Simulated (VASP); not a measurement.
Computed with PBE GGA, VASP's PBE PAW potentials (set 64) (plane waves; VASP).

VASP input:

File KPOINTS:
```
Automatic
0
G
  6 6 3
0 0 0
```

File POSCAR:
```
ZrSe2
1
    3.8209878503     0.0000000000    -0.0000000000
   -1.9104939252     3.3090727828    -0.0000000000
   -0.0000000000     0.0000000000     6.7215163314
Zr Se
1 2
Direct
  1.0000000000   1.0000000000   1.0000000000
  0.3333330000   0.6666670000   0.2342961522
  0.6666670000   0.3333330000   0.7657038478
```

**INCAR**
```
! general
SYSTEM =ZrSe2
PREC   =Accurate
ENCUT  =480   ! plane-wave cut-off (eV)
LREAL  =F   ! projection in real space or not
LASPH  =T   ! aspherical one-centre terms

! electronic loop
EDIFF  =1E-6   ! SCF stop (eV)
NELM   =100   ! most electronic steps
ALGO   =Normal   ! blocked Davidson
LMAXMIX=4   ! l cut-off of mixed one-centre charges

! smearing
ISMEAR =0
SIGMA  =0.05   ! width (eV)

! functional
GGA    =PE   ! PBE

! ions
IBRION =2
NSW    =60   ! most ionic steps
ISIF   =3   ! ions, shape and volume
EDIFFG =-0.02

! output
LWAVE  =F
LCHARG =F
```

POTCAR, in this order: Zr_sv Se (PBE.64 set). Program: vasp_std.

Output of the run:

**OSZICAR**
```
       N       E                     dE             d eps       ncg     rms          rms(c)
DAV:   1     0.175941055550E+03    0.17594E+03   -0.11071E+04   544   0.126E+03
DAV:   2    -0.111110602496E+02   -0.18705E+03   -0.18494E+03   744   0.296E+02
DAV:   3    -0.210960969781E+02   -0.99850E+01   -0.99679E+01   952   0.653E+01
DAV:   4    -0.213133328459E+02   -0.21724E+00   -0.21719E+00   736   0.850E+00
DAV:   5    -0.213190198342E+02   -0.56870E-02   -0.56869E-02   864   0.103E+00    0.130E+01
DAV:   6    -0.196379961423E+02    0.16810E+01   -0.80105E+00   648   0.147E+01    0.524E+00
DAV:   7    -0.195840694140E+02    0.53927E-01   -0.48153E-01   736   0.420E+00    0.246E+00
DAV:   8    -0.195812927503E+02    0.27767E-02   -0.95352E-02   728   0.193E+00    0.502E-01
DAV:   9    -0.195830273885E+02   -0.17346E-02   -0.90309E-03   800   0.712E-01    0.233E-01
DAV:  10    -0.195833277011E+02   -0.30031E-03   -0.12539E-03   680   0.277E-01    0.714E-02
DAV:  11    -0.195833485157E+02   -0.20815E-04   -0.84511E-05   736   0.632E-02    0.250E-02
DAV:  12    -0.195833689841E+02   -0.20468E-04   -0.49534E-05   616   0.434E-02    0.965E-03
DAV:  13    -0.195833728907E+02   -0.39066E-05   -0.35481E-06   744   0.116E-02    0.350E-03
DAV:  14    -0.195833732638E+02   -0.37313E-06   -0.11404E-06   528   0.696E-03
   1 F= -.19583373E+02 E0= -.19583373E+02  d E =-.195834E+02
       N       E                     dE             d eps       ncg     rms          rms(c)
DAV:   1    -0.195919612267E+02   -0.85883E-02   -0.31204E-01   544   0.501E+00    0.843E-01
DAV:   2    -0.195854077251E+02    0.65535E-02   -0.18391E-02   656   0.128E+00    0.294E-01
DAV:   3    -0.195835520121E+02    0.18557E-02   -0.73650E-03   752   0.623E-01    0.120E-01
DAV:   4    -0.195836781549E+02   -0.12614E-03   -0.43341E-04   728   0.141E-01    0.565E-02
DAV:   5    -0.195837585570E+02   -0.80402E-04   -0.33625E-04   888   0.942E-02    0.271E-02
DAV:   6    -0.195837701815E+02   -0.11625E-04   -0.13086E-05   808   0.257E-02    0.111E-02
DAV:   7    -0.195837714196E+02   -0.12380E-05   -0.20796E-06   496   0.123E-02    0.283E-03
DAV:   8    -0.195837715419E+02   -0.12231E-06   -0.21178E-07   336   0.433E-03
   2 F= -.19583772E+02 E0= -.19583772E+02  d E =-.398278E-03
       N       E                     dE             d eps       ncg     rms          rms(c)
DAV:   1    -0.195850587367E+02   -0.12873E-02   -0.41292E-02   544   0.182E+00    0.304E-01
DAV:   2    -0.195842038704E+02    0.85487E-03   -0.24748E-03   648   0.469E-01    0.108E-01
DAV:   3    -0.195839551686E+02    0.24870E-03   -0.96557E-04   752   0.227E-01    0.429E-02
DAV:   4    -0.195839671513E+02   -0.11983E-04   -0.57633E-05   720   0.515E-02    0.202E-02
DAV:   5    -0.195839726576E+02   -0.55063E-05   -0.45173E-05   864   0.345E-02    0.986E-03
DAV:   6    -0.195839724790E+02    0.17859E-06   -0.15492E-06   608   0.911E-03
   3 F= -.19583972E+02 E0= -.19583972E+02  d E =-.599215E-03
       N       E                     dE             d eps       ncg     rms          rms(c)
DAV:   1    -0.195849532743E+02   -0.98062E-03   -0.37004E-02   544   0.155E+00    0.134E-01
DAV:   2    -0.195843323176E+02    0.62096E-03   -0.25023E-03   672   0.306E-01    0.671E-02
DAV:   3    -0.195842315084E+02    0.10081E-03   -0.22625E-04   728   0.992E-02    0.293E-02
DAV:   4    -0.195842083041E+02    0.23204E-04   -0.58560E-05   752   0.540E-02    0.959E-03
DAV:   5    -0.195842083778E+02   -0.73679E-07   -0.57485E-06   800   0.141E-02
   4 F= -.19584208E+02 E0= -.19584208E+02  d E =-.235899E-03
```

File OUTCAR:
```
------------------------ aborting loop because EDIFF is reached ----------------------------------------
  FORCE on cell =-STRESS in cart. coord.  units (eV):
  Direction    XX          YY          ZZ          XY          YZ          ZX
  --------------------------------------------------------------------------------------
  Total        0.0018776      0.0018776      0.0541529     -0.0000000      0.0000000      0.0000000
  in kB        0.0355635      0.0355635      1.0256825     -0.0000000      0.0000000      0.0000000
  external PRESSURE =       0.3656032 kB  Pullay stress =       0.0000000 kB
  volume of cell :       84.59
      direct lattice vectors                 reciprocal lattice vectors
     3.808294842  0.000000000 -0.000000000     0.262584711  0.151603343 -0.000000000
    -1.904147421  3.298080313  0.000000000    -0.000000000  0.303206685 -0.000000000
    -0.000000000  0.000000000  6.734850420     0.000000000  0.000000000  0.148481397
  FREE ENERGIE OF THE ION-ELECTRON SYSTEM (eV)
  ---------------------------------------------------
  free  energy   TOTEN  =       -19.5842083778 eV

  energy  without entropy=      -19.5842083778  energy(sigma->0) =      -19.58420838

 reached required accuracy - stopping structural energy minimisation
```
(Selected blocks of OUTCAR.)

### CONTCAR
```
ZrSe2
   1.00000000000000
     3.8082948422122560    0.0000000000001916   -0.0000000000000000
    -1.9041474211557960    3.2980803129859591    0.0000000000000000
    -0.0000000000000000    0.0000000000000000    6.7348504198657668
  Zr              Se
     1     2
Direct
     1.0000000000000000    0.0000000000000000    1.0000000000000000
     0.3333330000000032    0.6666669999999968    0.2343514390540159
     0.6666669999999968    0.3333330000000032    0.7656485609459841
```

Without a dispersion term in the relaxation, distances and binding between the weakly bound layers, chains or molecules are unreliable, and so is what depends on them.

The compound is ZrSe2 in the 1T layered structure. This run relaxes it. Symmetry was kept, so distortions that lower it aren't found. The start is the result of an earlier pass.
